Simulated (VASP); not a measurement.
The system is KLaPt2.

```
K La Pt
1.0
     3.88409    0.00000    0.00000
    -1.94204    3.36372    0.00000
    -1.94204    1.12124    6.54696
K La Pt
1 1 2
Direct
  0.00000 0.00000 0.00000
  0.50000 0.50000 0.50000
  0.24000 0.76000 0.72000
  0.76000 0.24000 0.28000
```

The cell was built by a generator and needn't be a form met in nature.

Base run:

```yaml
Program: VASP 6.6.1
Functional: PBE
Potentials_or_basis: VASP PAW PBE potentials, release 64 (K_sv, La, Pt)
Cutoff: 520 eV
k_mesh: 5 × 5 × 5
Occupations: fermi-dirac, width 0.1 eV
Spin: no spin polarisation
```

Its results: band gap on the k mesh 0.38 eV, indirect (least direct gap 0.50 eV); pressure 29.9 GPa; largest force 1.473 eV/Å.

Q: The run is repeated on the same cell with these changes: k mesh from 5 × 5 × 5 to 6 × 6 × 6. What comes out?

A: Band gap on the k mesh 0.29 eV, indirect (least direct gap 0.50 eV); pressure 29.7 GPa; largest force 1.511 eV/Å.

Caveats: the pressure on the cell as given is tens of GPa; spin-orbit coupling is left out, which moves the levels of the heavy elements; forces of over 1 eV/Å show positions far from the minimum, so gaps and moduli don't describe the material at rest; an odd mesh through Γ misses points on the zone boundary, where band edges often lie (some runs).

Timing: of two timed runs behind this (PBE single point; inputs of 4 atoms), the shorter needed 59 s of wall time and the longer 94 s, on one MPI rank of Intel Xeon Platinum 8488C (Sapphire Rapids). Launch command: `mpirun -np 1 vasp_std > vasp.out`. The hosts were shared, so the times are rough.
